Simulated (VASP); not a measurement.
A run of VASP 6.6.1 is set up as follows.

The input INCAR:

```
SYSTEM = GaF
ALGO = Fast
EDIFF = 1E-6
ENCUT = 520
GGA = PE
ISIF = 2
ISMEAR = 0
LASPH = .True.
LCHARG = .False.
LREAL = .False.
LWAVE = .False.
NBANDS = 17
NELM = 80
PREC = Accurate
SIGMA = 0.1
```

The input KPOINTS:

```
k-points
0
Gamma
  6 6 4
  0 0 0
```

POSCAR

```
GaF
1.0
    3.1492644491      0.0000000000      0.0000000000
    0.0000000000      3.1492644491      0.0000000000
    0.0000000000      0.0000000000      3.2084094940
Ga F
1 1
Direct
    0.0000000000      0.0000000000      0.0000000000
    0.5000000000      0.5000000000      0.5000000000
```

Potentials or basis: VASP PAW PBE potentials, release 64 (Ga_d, F).

Command:

```console
$ cat potpaw_PBE.64/Ga_d/POTCAR potpaw_PBE.64/F/POTCAR > POTCAR
$ mpirun -np 1 vasp_std > vasp.out
```

Estimate the pressure.

0.0 GPa.

Predict the band gap on the k mesh.

0.31 eV, indirect (least direct gap 1.07 eV).

Stress tensor (GPa, compression positive):
```
 0.07  0.00  0.00
 0.00  0.07  0.00
 0.00  0.00 -0.12
```

Caveat: the k mesh is coarse (spacing up to 0.49 Å⁻¹), so the values aren't converged. A k mesh can miss the band edges.

Timing: the PBE single point behind this (2 atoms in its input) took 13 s (wall time) on one MPI rank of Intel Xeon Platinum 8259CL (Skylake/Cascade Lake). The host was shared, so the time is rough.
